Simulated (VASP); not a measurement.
# Mo2N in VASP: further runs, part 2 of 2

VASP 6.6.1. Earlier steps stand in the parts before.

## (3) Single point, PBE+D3(BJ)

This run uses another cell than the first one, of 76.72 Å³/atom, 1.153 times its volume.

File INCAR:

```
ALGO = Fast
DIPOL = 0.5 0.5 0.500
EDIFF = 1E-6
ENCUT = 520
GGA = PE
IDIPOL = 3
ISIF = 2
ISMEAR = 0
IVDW = 12
LASPH = True
LCHARG = False
LDIPOL = True
LREAL = False
LWAVE = False
NBANDS = 24
NELM = 100
PREC = Accurate
SIGMA = 0.1
```

File KPOINTS:

```
k-points
0
Gamma
  18 18 1
```

File POSCAR:

```
Mo2N
1.0
    2.9763200000      0.0000000000      0.0000000000
   -1.4881600000      2.5775687298      0.0000000000
    0.0000000000      0.0000000000     30.0000000000
Mo N
2 1
Direct
    0.3333333333      0.6666666667      0.5400054036
    0.6666666667      0.3333333333      0.4599945964
    0.0000000000      0.0000000000      0.5000000000
```

Potentials or basis: VASP PAW PBE potentials, release 64 (Mo_sv, N).

Started as:

```console
> cat potpaw_PBE.64/Mo_sv/POTCAR potpaw_PBE.64/N/POTCAR > POTCAR
> mpirun -np 1 vasp_std > vasp.out
```

OUTCAR:

```text
EDIFF = 1E-6
   ENCUT = 520
   GGA = PE
   ISIF = 2
   ISMEAR = 0
   IVDW = 12
   LASPH = True
   LREAL = False
   NELM = 100
   PREC = Accurate
 IVDW          = 12

 ion  position               nearest neighbor table
   1  0.333  0.667  0.540-   3 2.10   3 2.10   3 2.10   2 2.95   2 2.95   2 2.95
   2  0.667  0.333  0.460-   3 2.10   3 2.10   3 2.10   1 2.95   1 2.95   1 2.95
   3  0.000  0.000  0.500-   1 2.10   2 2.10   2 2.10   1 2.10   2 2.10   1 2.10

  LATTYP: Found a hexagonal cell.
 ALAT       =     2.9763200000
 C/A-ratio  =    10.0795613375

  Lattice vectors:

 A1 = (   2.9763200000,   0.0000000000,   0.0000000000)
 A2 = (  -1.4881600000,   2.5775687298,   0.0000000000)
 A3 = (   0.0000000000,   0.0000000000,  30.0000000000)

Analysis of symmetry for initial positions (statically):
=====================================================================
 Subroutine PRICEL returns:
 Original cell was already a primitive cell.

 Routine SETGRP: Setting up the symmetry group for a
 hexagonal supercell.

 Subroutine GETGRP returns: Found 12 space group operations
 (whereof 12 operations were pure point group operations)
 out of a pool of 24 trial point group operations.

The static configuration has the point symmetry D_3d.

Analysis of symmetry for dynamics (positions and initial velocities):
=====================================================================
 Subroutine PRICEL returns:
 Original cell was already a primitive cell.

 Routine SETGRP: Setting up the symmetry group for a
 hexagonal supercell.

 Subroutine GETGRP returns: Found 12 space group operations
 (whereof 12 operations were pure point group operations)
 out of a pool of 24 trial point group operations.

The dynamic configuration has the point symmetry D_3d.

 Subroutine INISYM returns: Found 12 space group operations
 (whereof 12 operations are pure point group operations),
 and found     1 'primitive' translations

----------------------------------------------------------------------------------------

                                     Primitive cell

  volume of cell :     230.1501

  direct lattice vectors                    reciprocal lattice vectors
     2.976320000  0.000000000  0.000000000     0.335985378  0.193981248  0.000000000
    -1.488160000  2.577568730  0.000000000     0.000000000  0.387962497  0.000000000
     0.000000000  0.000000000 30.000000000     0.000000000  0.000000000  0.033333333

  length of vectors
     2.976320000  2.976320000 30.000000000     0.387962497  0.387962497  0.033333333

  position of ions in fractional coordinates (direct lattice)
     0.333333333  0.666666667  0.540005404
     0.666666667  0.333333333  0.459994596
     0.000000000  0.000000000  0.500000000

  ion indices of the primitive-cell ions
   primitive index   ion index
                 1           1
                 2           2
                 3           3

----------------------------------------------------------------------------------------

 KPOINTS: k-points

Automatic generation of k-mesh.
 Grid dimensions read from file:
 generate k-points for:   18   18    1

 Generating k-lattice:

  Cartesian coordinates                     Fractional coordinates (reciprocal lattice)
     0.018665854  0.010776736  0.000000000     0.055555556 -0.000000000  0.000000000
     0.000000000  0.021553472  0.000000000     0.000000000  0.055555556  0.000000000
     0.000000000  0.000000000  0.033333333     0.000000000  0.000000000  1.000000000

[... 39 lines left out ...]
   number of dos      NEDOS =    301   number of ions     NIONS =      3
   total plane-waves  NPLWV = 129024
   dimension x,y,z NGX =    24 NGY =   24 NGZ =  224
   dimension x,y,z NGXF=    48 NGYF=   48 NGZF=  448
   ions per type =               2   1
   NGX,Y,Z   is equivalent  to a cutoff of  13.41, 13.41, 12.41 a.u.
   NGXF,Y,Z  is equivalent  to a cutoff of  26.81, 26.81, 24.83 a.u.
 SYSTEM =  unknown system
   PREC   = accura    normal or accurate (medium, high low for compatibility)
   ISTART =      0    job   : 0-new  1-cont  2-samecut
   ICHARG =      2    charge: 1-file 2-atom 10-const
   ISPIN  =      1    spin polarized calculation?
   LNONCOLLINEAR =      F non collinear calculations
   LSORBIT =      F    spin-orbit coupling
   LASPH  =      T    aspherical Exc in radial PAW
   ENCUT  =  520.0 eV  38.22 Ry    6.18 a.u.   5.53  5.53 55.78*2*pi/ulx,y,z
   NELM   =    100;   NELMIN=  2; NELMDL= -5     # of ELM steps
   EDIFF  = 0.1E-05   stopping-criterion for ELM
   LREAL  =      F    real-space projection
   EDIFFG = 0.1E-04   stopping-criterion for IOM
   NSW    =      0    number of steps for IOM
   IBRION =     -1    ionic relax: 0-MD 1-quasi-New 2-CG
   NFREE  =      0    steps in history (QN), initial steepest desc. (CG)
   ISIF   =      2    stress and relaxation
   ISYM   =      2    0-nonsym 1-usesym 2-fastsym
   POTIM  = 0.5000    time-step for ionic-motion
   TEBEG  =    0.0;   TEEND  =   0.0 temperature during run
   PSTRESS=    0.0 pullay stress
   NELECT =      33.0000    total number of electrons
   NUPDOWN=      -1.0000    fix difference up-down
   EMIN   =  10.00;   EMAX   =-10.00  energy-range for DOS
   EFERMI =   0.00;   METHOD = LEGACY
   ISMEAR =     0;   SIGMA  =   0.10  broadening in eV -4-tet -1-fermi 0-gaus
   EFERMI_NEDOS =   21; number of points for ismear=-14 and -15
   IALGO  =     68    algorithm
   IMIX   =      4    mixing-type and parameters
     AMIX     =   0.40;   BMIX     =  1.00
     AMIX_MAG =   1.60;   BMIX_MAG =  1.00
  volume/ion in A,a.u.               =      76.72       517.71
  Fermi-wavevector in a.u.,A,eV,Ry     =   0.856858  1.619228  9.989485  0.734206
  Thomas-Fermi vector in A             =   1.973824
   LORBIT       =      0    0 simple, 1 ext, 2 COOP (PROOUT), +10 PAW based schemes
   GGA     = PE    functional components
   LHFCALC =     F    Hartree Fock is set to
   AEXX    =    0.0000 exact exchange contribution
   IVDW    =    12    specifies the selected vdW correction
   LEPSILON=     F    determine dielectric tensor
   LRPA    =     F    only Hartree local field effects (RPA)
 non-spin polarized calculation
 RMM-DIIS sequential band-by-band and
 Gauss-broadening in eV      SIGMA  =   0.10
  energy-cutoff  :      520.00
  volume of cell :      230.15
 maximum number of plane-waves:      6303
 NGX is ok and might be reduce to    24
   NGX = 11   NGY = 11   NGZ =111

 number of electron      33.0000004 magnetization

 dipolmoment           0.000000      0.000000      0.000000 electrons x Angstroem

 Free energy of the ion-electron system (eV)
  ---------------------------------------------------
  ext. energy  EPLUGINS =         0.00000000
  ---------------------------------------------------
  free energy    TOTEN  =       -27.79099151 eV

  energy without entropy =      -27.77980276  energy(sigma->0) =      -27.78539714

 E-fermi :  -2.0497     XC(G=0):  -2.8387

 val. band max:       -2.0861712313   @ k =   0.0556   0.0000   0.0000
 cond. band min:      -2.0418075704   @ k =   0.1111   0.0000   0.0000
 fundamental gap:      0.0443636609
 Fermi energy:        -2.0496606687

 k-point     1 :       0.0000    0.0000    0.0000
  band No.  band energies     occupation
      1     -63.6957      2.00000
      2     -63.6156      2.00000
      3     -38.2040      2.00000
      4     -37.6201      2.00000
      5     -37.4081      2.00000
      6     -37.4081      2.00000
[... 637 lines left out ...]
     23       3.7585      0.00000
     24       4.4526      0.00000

 [... further k-points ...]

------------------------ aborting loop because EDIFF is reached ----------------------------------------

 vacuum level on the upper side and lower side of the slab       (xc-potential included)        -0.009        -0.009

 Edisp (eV)   -0.91852

 E8    (eV) :    -0.4255

  FORCE on cell =-STRESS in cart. coord.  units (eV):
  Direction    XX          YY          ZZ          XY          YZ          ZX
  --------------------------------------------------------------------------------------
  -------------------------------------------------------------------------------------
  Total      -3.50212    -3.50212     1.10136    -0.00000     0.00000     0.00000
  in kB     -24.37981   -24.37981     7.66704    -0.00000     0.00000     0.00000
  external pressure =      -13.70 kB  Pullay stress =        0.00 kB

 VOLUME and BASIS-vectors are now :
 -----------------------------------------------------------------------------
  energy-cutoff  :      520.00
  volume of cell :      230.15
      direct lattice vectors                 reciprocal lattice vectors
     2.976320000  0.000000000  0.000000000     0.335985378  0.193981248  0.000000000
    -1.488160000  2.577568730  0.000000000     0.000000000  0.387962497  0.000000000
     0.000000000  0.000000000 30.000000000     0.000000000  0.000000000  0.033333333

 POSITION                                       TOTAL-FORCE (eV/Angst)
 -----------------------------------------------------------------------------------
     -0.00000      1.71838     16.20016        -0.000000     -0.000000      0.471745
      1.48816      0.85919     13.79984         0.000000      0.000000     -0.471745
      0.00000      0.00000     15.00000         0.000000      0.000000      0.000000
 -----------------------------------------------------------------------------------
    total drift:                               -0.000000      0.000000     -0.000000

  FREE ENERGIE OF THE ION-ELECTRON SYSTEM (eV)
  ---------------------------------------------------
  free  energy   TOTEN  =       -28.7095119587 eV

  energy  without entropy=      -28.6983232076  energy(sigma->0) =      -28.70391758

 vacuum level on the upper side and lower side of the slab         2.858         2.858
```

OSZICAR:

```text
N       E                     dE             d eps       ncg     rms          rms(c)
DAV:   1     0.259318334848E+03    0.25932E+03   -0.18466E+04  2424   0.107E+03
DAV:   2    -0.143994826656E+02   -0.27372E+03   -0.26209E+03  2304   0.302E+02
DAV:   3    -0.312385445318E+02   -0.16839E+02   -0.15881E+02  2360   0.646E+01
DAV:   4    -0.317169382364E+02   -0.47839E+00   -0.46896E+00  2104   0.107E+01
[... 13 lines left out ...]
RMM:  18    -0.277909762672E+02   -0.17636E-04   -0.17881E-06  1438   0.308E-03    0.453E-04
RMM:  19    -0.277909840470E+02   -0.77798E-05   -0.32693E-07   925   0.158E-03    0.409E-04
RMM:  20    -0.277909882880E+02   -0.42410E-05   -0.30939E-07   759   0.123E-03    0.168E-04
RMM:  21    -0.277909910250E+02   -0.27370E-05   -0.10969E-07   760   0.121E-03    0.370E-04
RMM:  22    -0.277909915123E+02   -0.48730E-06   -0.25978E-08   528   0.935E-04
   1 F= -.28709512E+02 E0= -.28703918E+02  d E =-.111888E-01
```

Wall time 3.9 min (1 thread of Intel Xeon Platinum 8488C (Sapphire Rapids), shared host); peak memory 0.46 GiB.

What came out:

- Free energy: -28.7095 eV
- Largest force: 0.472 eV/Å
- Band gap on the k mesh: none (metal or under the smearing width)
- Dispersion energy per atom: -0.306 eV

Forces on the atoms (eV/Å):
```
Mo   0.000  0.000  0.472
Mo   0.000  0.000 -0.472
N    0.000  0.000  0.000
```

## (4) Single point, PBE+D3(BJ)

File INCAR:

```
PREC     = Accurate       # precision mode
ENCUT    = 520            # plane-wave cutoff, eV
EDIFF    = 1E-6           # SCF threshold, eV
ISMEAR   = 0              # smearing method
SIGMA    = 0.1            # smearing width, eV
LREAL    = F              # projectors in reciprocal space
LASPH    = T              # aspherical terms in the spheres
NELM     = 100            # most SCF steps
ALGO     = Fast           # electronic algorithm
ISIF     = 2              # what is computed and relaxed
LWAVE    = F              # write WAVECAR
LCHARG   = F              # write CHGCAR
LDIPOL   = T            
IDIPOL   = 3            
DIPOL    = 0.5 0.5 0.500
GGA      = PE             # functional
IVDW     = 12             # dispersion correction
NBANDS   = 24             # bands
```

File KPOINTS:

```
Automatic mesh
0
Gamma
  18 18 1
```

File POSCAR:

```
Mo2N
1.0
    2.7716717729      0.0000000000      0.0000000000
   -1.3858358865      2.4003381663      0.0000000000
    0.0000000000      0.0000000000     30.0000000000
Mo N
2 1
Direct
    0.3333333333      0.6666666667      0.5470145632
    0.6666666667      0.3333333333      0.4529854368
    0.0000000000      0.0000000000      0.5000000000
```

Started as:

```console
> cat potpaw_PBE.64/Mo_sv/POTCAR potpaw_PBE.64/N/POTCAR > POTCAR
> mpirun -np 1 vasp_std > vasp.out
```

Run time: 3.8 min. Hardware: 1 thread of Intel Xeon Platinum 8488C (Sapphire Rapids), shared host; peak memory 0.44 GiB.

The run converged. Its results:

| Property | Result |
| --- | --- |
| Free energy | -29.0551 eV |
| Largest force | 0.044 eV/Å |
| Band gap on the k mesh | none (metal or under the smearing width) |
| Dispersion energy per atom | -0.341 eV |

Forces in eV/Å, atoms in the order of the input:
```
Mo   0.000  0.000  0.044
Mo   0.000  0.000 -0.044
N    0.000  0.000  0.000
```

Levels at points of the mesh, in eV from the Fermi level:
```tsv
k point	band 14	band 15	band 16	band 17	band 18	band 19
(0.00, 0.00, 0.00)	-1.20	-1.20	-1.02	-0.99	-0.53	0.43
(0.50, 0.00, 0.00)	-2.07	-0.79	0.40	1.01	1.04	2.29
```
